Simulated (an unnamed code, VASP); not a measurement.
**Si2MoP4 (MoSi2P4 monolayer): VASP beside the unnamed code**

Aim: how closely do two programs agree when they are given the same cell, functional and k mesh? Of the first pair: The structure shown is the start of the unnamed-code relaxation below; VASP solves that cell, so the two are compared at the walk's first step.

Main program and level: unnamed code; plane waves, with VASP 6.6.1 beside it; PBE.

## 1. Set-up

The cell holds 7 atoms: 4 P, 2 Si and 1 Mo. Its edges and angles: a = 3.480 Å, b = 3.480 Å, c = 40.327 Å, α = 90.0°, β = 90.0°, γ = 120.0°. Vacuum lies along c. The height across the vacuum is the one that the program set for its solve, not the one typed.

## 2. The unnamed code: relaxation, PBE

The unnamed code runs on its default PAW (the set named soft_2) files.

The two programs are compared at the cell with which this relaxation starts, whose forces are those of its first step.

Input file input.yaml:

```yaml
crystal:
  lattice:
    - [3.48, 0.0, 0.0]
    - [-1.74, 3.0137684052, 0.0]
    - [0.0, 0.0, 24.2637228417]
  atoms:
    - { symbol: P, position: [0.0, 0.0, 0.3297103273] }
    - { symbol: Si, position: [0.3333333333, 0.6666666667, 0.3562700496] }
    - { symbol: P, position: [0.3333333333, 0.6666666667, 0.4432311484] }
    - { symbol: Mo, position: [0.0, 0.0, 0.5] }
    - { symbol: P, position: [0.3333333333, 0.6666666667, 0.5567688516] }
    - { symbol: Si, position: [0.3333333333, 0.6666666667, 0.6437299504] }
    - { symbol: P, position: [0.0, 0.0, 0.6702896727] }
  periodic: [true, true, false]
kpoints:
  mp_grid: { grid: [9, 9, 1] }
hamiltonian:
  xc: pbe
scf:
  occupations: { method: fermi_dirac, width: 0.05 }
relax:
  f_tol: 0.01
  max_steps: 90
  cell: {}
```

Command:

```bash
dft run input.yaml --threads 4 --pin off --max-ram 8192MiB --backend cpu --events-out ev --progress --plain --runs-dir out
```

Numbers of over 12 decimals in the logs are rounded to 6 here.

Output:

```text
Warning: crystal.periodic: the lattice vector that does not repeat stood 0.000° off the slab's normal, 24.264 Å along it as the deck builds it. The run solves the slab on a vector along the normal, 40.327 Å long, with every atom where it was (on the deck's vector they left 16.00 Å outside them, and the widest stretch free of ions among them is 2.11 Å). A fractional position that the run reports is one of the run's ce [...]
crystal.periodic: the lattice vector that does not repeat stood 0.000° off the slab's normal, 24.264 Å along it as the deck builds it. The run solves the slab on a vector along the normal, 40.327 Å long, with every atom where it was (on the deck's vector they left 16.00 Å outside them, and the widest stretch free of ions among them is 2.11 Å). A fractional position that the run reports is one of the run's cell, which [...]
Engine: dft, x86_64-unknown-linux-gnu
Pseudopotentials: kind: paw
Pseudopotential: P, paw, valence charge 5, recommended cutoff 420 eV (normal), P.paw
Pseudopotential: Si, paw, valence charge 4, recommended cutoff 420 eV (normal), Si.paw
Pseudopotential: Mo, paw, valence charge 14, recommended cutoff 420 eV (normal), Mo.paw
Functional definition: PBE
  parameter kappa = 0.804
  parameter beta = 0.066725
  exchange = pbe_x(kappa = kappa, mu = beta*pi^2/3)
  correlation = pbe_c(beta = beta)
Crystal: 7 atoms, lattice volume = 422.951 Å³
Basis set: ecut = 420 eV, 8241 PW (Γ), exchange–correlation on 48×48×540 points (8 copies of the dense FFT grid, shifted against one another)
Bands: 28, of which v1, the nominal top of the filled ones, is band 21 counted from 1 (20 counted from 0)
Symmetry: 12 space group operations
Space group: P-6m2 (ITA 187), of the structure as read, at distance tolerance 7.5e-5 Å
k-points: 12 of 81 (time reversal used)
Non-local potential: P, projectors of the file, l = 0: 2, l = 1: 2, l = 2: 2
Non-local potential: Si, projectors of the file, l = 0: 2, l = 1: 2, l = 2: 2
Non-local potential: Mo, projectors of the file, l = 0: 3, l = 1: 2, l = 2: 2, l = 3: 1
PAW form: soft (Blöchl's): semilocal exchange-correlation on the pseudo side does not see the compensation charge
PAW one-centre angular grid: P, 110 points (default); XC on 64 Gauss nodes
PAW one-centre angular grid: Si, 110 points (default); XC on 64 Gauss nodes
PAW one-centre angular grid: Mo, 590 points (default); XC on 64 Gauss nodes
[...]
SCF iter   5: F=—  HF=-9252.615473 eV  |F-HF|=—  |Δ(HF+E_count)|=   2.12e-3  Δρ=2.13e-4  dr2=2.15e-4  ethr=4.38e-5  ⟨swp⟩=2.6  Hψ=493  notcnv=0  defer=10
SCF iter   6: F=—  HF=-9252.615611 eV  |F-HF|=—  |Δ(HF+E_count)|=   1.38e-4  Δρ=1.07e-4  dr2=5.62e-5  ethr=5.11e-7  ⟨swp⟩=3.5  Hψ=786  notcnv=0  defer=7
SCF iter   7: F=—  HF=-9252.615620 eV  |F-HF|=—  |Δ(HF+E_count)|=   9.67e-6  Δρ=3.38e-5  dr2=1.10e-5  ethr=1.34e-7  ⟨swp⟩=3.0  Hψ=630  notcnv=0  defer=3
SCF iter   8: F=-9252.615619 eV  HF=-9252.615619 eV  |F-HF|=4.50e-8  |Δ(HF+E_count)|=   1.76e-6  Δρ=6.39e-6  dr2=2.85e-7  ethr=1.67e-9  ⟨swp⟩=5.8  Hψ=2020  notcnv=0
SCF 4 converged in 8 iterations: F = -9252.615619 eV  dr2 = 2.85e-7
relax step   4: F+E_penalty+E_count = -9252.61561863 eV  Δ(F+E_penalty+E_count) = -1.901e-1 eV  max|allowed force component| = 2.578e-1 eV/Å  Δτ_max = 0.1948 Å  P = -0.054 N/m  Ω = 417.089 Å³  energy of the carried Pulay correction = +2.907e-4 eV  fix = [c, alpha, beta]  reactions: c -0.000 N/m  (8 SCF iters, dr2 threshold 7.00e-7 eV, accepted)
[...]
relax step   5: F+E_penalty+E_count = -9252.61883435 eV  Δ(F+E_penalty+E_count) = -3.216e-3 eV  max|allowed force component| = 9.196e-2 eV/Å  Δτ_max = 0.0085 Å  P = +0.054 N/m  Ω = 417.081 Å³  energy of the carried Pulay correction = +2.911e-4 eV  fix = [c, alpha, beta]  reactions: c +0.000 N/m  (6 SCF iters, dr2 threshold 7.00e-7 eV, accepted)
[...]
relax step   6: F+E_penalty+E_count = -9252.61930661 eV  Δ(F+E_penalty+E_count) = -4.723e-4 eV  max|allowed force component| = 3.426e-3 eV/Å  Δτ_max = 0.0031 Å  P = +0.008 N/m  Ω = 417.469 Å³  energy of the carried Pulay correction = +2.717e-4 eV  fix = [c, alpha, beta]  reactions: c +0.000 N/m  (5 SCF iters, dr2 threshold 5.29e-7 eV, accepted)
[...]
relax step   7: F+E_penalty+E_count = -9252.61907649 eV  Δ(F+E_penalty+E_count) = +2.301e-4 eV  max|allowed force component| = 3.512e-3 eV/Å  Δτ_max = 0.0000 Å  P = +0.001 N/m  Ω = 417.469 Å³  fix = [c, alpha, beta]  reactions: c +0.000 N/m  stress off target by 8.80e-4 N/m on what of the cell is left free  SCF on the basis re-selected at this cell (its energy is not comparable with the rows above)  (8 SCF iters)
basis re-selected at this cell: Δ(F+E_penalty+E_count) = +2.301e-4 eV, ΔP = -0.007 N/m vs the last step (what re-selecting the basis moved, of the pressure what is left beyond the Pulay correction that the steps carried, after the strain that the cell walked since its last selection, with what the two solves' SCF thresholds leave and, on support functions, any second-order correction that the steps lacked; it is no m [...]
SCF converged after 8 iterations
Free energy (F): -9252.619076 eV
Harris-Foulkes:  -9252.619076 eV  (|F-HF|=1.82e-12)
Internal energy: -9252.619070 eV  (E = F + TS)
E sigma→0 (E₀):  -9252.619073 eV
Entropy (-TS):   -0.000006 eV (-0.001 meV/atom)
Fermi energy:    -4.974132 eV
--- Per-component energies (eV) ---
  E_band       = -729.574629
  E_kinetic    = 806.051707
  E_local      = -105240.416905  (includes V_loc(G=0)·N_el)
  E_nonlocal   = 329.391115
  E_hartree    = 52060.728213
  E_xc         = -541.121297
  E_vxc        = -567.206260  (∫ρ·V_xc dr)
  E_paw        = -6504.145613  (= ΣΔE_a)
  E_vpaw       = -178.850880  (= ΣTr[D̂ρ^β])
  E_aug_tail   = 0.000074  (compensation charges beyond the density's cutoff)
  E_ewald      = 49836.893636
  E_smearing   = -0.000006  (= −TS)
  E_closure    = -0.000000  (closes the sum)
  Σ components = -9252.619076   (vs F -9252.619076, Δ=0.00e0)
--- Forces (eV/Å), atoms counted from 1 ---
  atom   1  P      0.00000000    -0.00000000    -0.00276421
  atom   2  Si    -0.00000000     0.00000000     0.00094361
  atom   3  P      0.00000000    -0.00000000     0.00351155
  atom   4  Mo     0.00000000    -0.00000000    -0.00000000
  atom   5  P      0.00000000    -0.00000000    -0.00351155
  atom   6  Si    -0.00000000     0.00000000    -0.00094361
  atom   7  P      0.00000000    -0.00000000     0.00276421
  max |Σ_I F_I| component: 3.79e-16 eV/Å
--- 2D stress c σ (N/m, compression-positive) ---
        0.000880      -0.000000       0.000000
        0.000000       0.000880       0.000000
        0.000000       0.000000       0.000000
  P = ½ c Tr σ = 0.0009 N/m
--- Relaxed structure (6 steps of the walk, 6 accepted, 1 SCFs on fresh bases) ---
  F+E_penalty+E_count = -9252.61907649 eV   max|allowed force component| = 3.512e-3 eV/Å   (the final SCF, on the basis selected at the relaxed cell)
  cell:  # Å, volume = 417.4692 Å³
    - [3.457376, 0, 0.0]
    - [-1.728688, 2.994175, 0.0]
    - [0.0, 0.0, 40.327446]
  atoms:
    - { symbol: P, position: [1.0573552618554996e-17, -4.984674804736219e-17, 0.183628] }
    - { symbol: Si, position: [0.333333, 0.666667, 0.209313] }
    - { symbol: P, position: [0.333333, 0.666667, 0.265358] }
    - { symbol: Mo, position: [1.0573552618554996e-17, -4.984674804736219e-17, 0.300834] }
    - { symbol: P, position: [0.333333, 0.666667, 0.336310] }
    - { symbol: Si, position: [0.333333, 0.666667, 0.392355] }
    - { symbol: P, position: [1.0573552618554996e-17, -4.984674804736219e-17, 0.418040] }
```

Run time: 16 s. Hardware: 4 threads of AMD EPYC 9R14 (Zen 4), shared host; peak memory 0.83 GiB.

Reading the cycles: dr2 is the Hartree energy of the density residual (eV), the measure of convergence; HF is the Harris–Foulkes estimate of the energy, which meets the free energy F at convergence.

## 3. VASP: single point, PBE, start cell, pair 1

The same cell, functional, mesh and smearing now go to VASP, with its own data sets.

Lines of VASP's logs that name or quote its potential files are left out.

Input file INCAR:

```
SYSTEM = Si2MoP4
PREC = Accurate
ENCUT = 400
EDIFF = 1E-06
NELM = 120
ISMEAR = -1
SIGMA = 0.05
LREAL = .FALSE.
ALGO = Normal
GGA = PE
NBANDS = 28
LASPH = .TRUE.
LORBIT = 11
LWAVE = .FALSE.
LCHARG = .FALSE.
ISIF = 2
LDIPOL = .TRUE.
IDIPOL = 3
DIPOL = 0.5 0.5 0.301
LVHAR = .TRUE.
GGA_COMPAT = .FALSE.
EFERMI = MIDGAP
NELMDL = -8
KPAR = 2
```

Input file POSCAR:

```
Si2MoP4
1.0
    3.4800000000      0.0000000000      0.0000000000
   -1.7400000000      3.0137680000      0.0000000000
    0.0000000000      0.0000000000     40.3274460000
P Si Mo
4 2 1
Direct
    0.0000000000      0.0000000000      0.1983760513
    0.3333333333      0.6666666667      0.2666778723
    0.3333333333      0.6666666667      0.3349898354
    0.0000000000      0.0000000000      0.4032916564
    0.3333333333      0.6666666667      0.2143561855
    0.3333333333      0.6666666667      0.3873115222
    0.0000000000      0.0000000000      0.3008338539
```

Input file KPOINTS:

```
Automatic mesh
0
Gamma
9 9 1
0 0 0
```

Potentials, in the order of the species: P, Si and Mo_sv (PBE family, release 64).

Command:

```bash
mpirun -np 2 vasp_std
```

Output:

```text
[banner, memory and clock lines left out]
running    2 mpi-ranks, on    1 nodes
 distrk:  each k-point on    1 cores,    2 groups
 distr:  one band on    1 cores,    1 groups

 POSCAR found type information on POSCAR P SiMo
 POSCAR found :  3 types and       7 ions
 LDA part: xc-table for (Slater+PW92), standard interpolation
 POSCAR, INCAR and KPOINTS ok, starting setup
 FFT: planning ... GRIDC
 FFT: planning ... GRID_SOFT
 FFT: planning ... GRID
 WAVECAR not read
 entering main loop
       N       E                     dE             d eps       ncg     rms          rms(c)
DAV:   1     0.234369887425E+03    0.23437E+03   -0.16623E+04   864   0.925E+02
DAV:   2    -0.227442342075E+02   -0.25711E+03   -0.25177E+03   916   0.214E+02
DAV:   3    -0.450552756963E+02   -0.22311E+02   -0.22052E+02   796   0.601E+01
DAV:   4    -0.457951713305E+02   -0.73990E+00   -0.73472E+00  1056   0.116E+01
DAV:   5    -0.458078714236E+02   -0.12700E-01   -0.12685E-01   908   0.146E+00
DAV:   6    -0.458084529794E+02   -0.58156E-03   -0.58147E-03  1076   0.291E-01
DAV:   7    -0.458084743219E+02   -0.21342E-04   -0.21341E-04   924   0.428E-02
DAV:   8    -0.458084751324E+02   -0.81049E-06   -0.81054E-06   884   0.732E-03    0.232E+01
DAV:   9    -0.442284745183E+02    0.15800E+01   -0.12038E+01   764   0.164E+01    0.873E+00
DAV:  10    -0.439506590334E+02    0.27782E+00   -0.70889E+00   844   0.140E+01    0.742E+00
DAV:  11    -0.436501148295E+02    0.30054E+00   -0.23601E+00   804   0.788E+00    0.150E+00
DAV:  12    -0.436165613412E+02    0.33553E-01   -0.22986E-01   832   0.255E+00    0.713E-01
DAV:  13    -0.436161386373E+02    0.42270E-03   -0.31504E-02   992   0.879E-01    0.322E-01
DAV:  14    -0.436160713160E+02    0.67321E-04   -0.71636E-03   796   0.418E-01    0.138E-01
[...]
DAV:  21    -0.436162562112E+02   -0.34720E-04   -0.34613E-06   660   0.569E-03    0.963E-03
DAV:  22    -0.436162731196E+02   -0.16908E-04   -0.14626E-06   560   0.407E-03    0.402E-03
DAV:  23    -0.436162835702E+02   -0.10451E-04   -0.38171E-07   492   0.270E-03    0.241E-03
DAV:  24    -0.436162937872E+02   -0.10217E-04   -0.24592E-07   492   0.165E-03    0.287E-03
DAV:  25    -0.436163030965E+02   -0.93093E-05   -0.27799E-07   492   0.210E-03    0.226E-03
DAV:  26    -0.436163059947E+02   -0.28982E-05   -0.45174E-08   440   0.858E-04    0.122E-03
DAV:  27    -0.436163076648E+02   -0.16700E-05   -0.39384E-08   444   0.703E-04    0.332E-04
DAV:  28    -0.436163085065E+02   -0.84173E-06   -0.97678E-09   416   0.345E-04
   1 F= -.43616309E+02 E0= -.43615077E+02  d E =-.246329E-02
```

(Part 1 of 2 ends here.)

[Lines on the potential files, build, host, timing and source positions are cut from VASP's logs without a mark.]

[Logs are printed without paths, hosts, clocks, repeated set-up lines and the standing remarks that a program may print on its own settings, such as how far it seeks lower states.]

[Hosts, paths, dates, database ids (printed as entryN), source tags and the programs' standing remarks are cut or masked in the printed files.]

[VASP runs that did not converge can be left out without a line of their own.]
